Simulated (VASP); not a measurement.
Consider the following.

```xyz
1
Lattice="0.0000 1.7915 1.7915 1.7915 0.0000 1.7915 1.7915 1.7915 0.0000" Properties=species:S:1:pos:R:3 pbc="T T T"
Mn     0.0000     0.0000     0.0000
```
Starting moments (μB, in the order of the record's atoms Mn): 4.0.

The numbers are results of PBEsol GGA, VASP's PBE PAW potentials (set 64) (plane waves; VASP), not measurements. Run with 400 eV cut-off, 16×16×16 Γ-centred mesh, first-order Methfessel-Paxton smearing of 0.10 eV, potentials Mn_pv.

Energy and stress use the plane-wave basis of the starting cell. The moments were started parallel, and other spin orders were not tried in this run.

The ions, cell shape and volume are relaxed. What does this cell relax into?

```xyz
1
Lattice="0.0000 1.7278 1.7278 1.7278 0.0000 1.7278 1.7278 1.7278 0.0000" Properties=species:S:1:pos:R:3 pbc="T T T"
Mn     1.7278     1.7278     0.0000
```
Space group Fm-3m (225), at a tolerance of 0.03 Å. The cell ends with 0.00 μB, on the sites 0.00 μB.

How do energy and volume change from the first to the last step?

The energy (σ→0) changes by -111.9 meV/atom and the volume by -10.3 %, in 6 ionic steps.

| step | E(σ→0) (eV) | max force (eV/Å) | pressure (GPa) | volume (Å³) |
|---|---|---|---|---|
| 1 | -9.5741 | 0.000 | -27.27 | 11.50 |
| 2 | -9.2608 | 0.000 | 90.80 | 8.54 |
| 3 | -9.6855 | 0.000 | -2.08 | 10.38 |
| 4 | -9.6859 | 0.000 | -0.44 | 10.33 |
| 5 | -9.6859 | 0.000 | 0.17 | 10.30 |
| 6 | -9.6859 | 0.000 | -0.12 | 10.32 |

The structure was generated: Mn was put into the fcc type (Fm-3m), which need not be its known phase. This run relaxes it. Symmetry was kept, so distortions that lower it aren't found.
